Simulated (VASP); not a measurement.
Data:

```yaml
crystal:
  lattice:
    - [-3.02363, 3.02363, 5.60911]
    - [3.02363, -3.02363, 5.60911]
    - [3.02363, 3.02363, -5.60911]
  atoms:
    - { symbol: Ga, position: [0.25000, 0.75000, 0.50000] }
    - { symbol: Ga, position: [0.50000, 0.50000, 0.00000] }
    - { symbol: Ag, position: [0.00000, 0.00000, 0.00000] }
    - { symbol: Ag, position: [0.75000, 0.25000, 0.50000] }
    - { symbol: Se, position: [0.59633, 0.62500, 0.47133] }
    - { symbol: Se, position: [0.37500, 0.84633, 0.97133] }
    - { symbol: Se, position: [0.15367, 0.12500, 0.52867] }
    - { symbol: Se, position: [0.87500, 0.40367, 0.02867] }
```

The numbers are results of PBE GGA, VASP's PBE PAW potentials (set 64) (plane waves; VASP 6.6.1), not measurements. Run with 400 eV cut-off, 4×4×4 Γ-centred mesh, Gaussian smearing of 0.050 eV, potentials Ga_d Ag Se.

Q: Predict the energy per atom (σ→0), band gap (on the k-mesh) with the smallest direct gap where there is one.

A: 
```
Item                                         Result
-----------------------------------  --------------
band gap (on the k-mesh)                    0.23 eV
smallest direct gap (on the k-mesh)         0.23 eV
energy per atom (σ→0)                -3610 meV/atom
```

The absolute energy has meaning only against runs of the same code, potentials and settings.

The structure comes from a computed database's GaAgSe2 entry (I-42d); how it stands against other phases isn't given here. It was relaxed first.
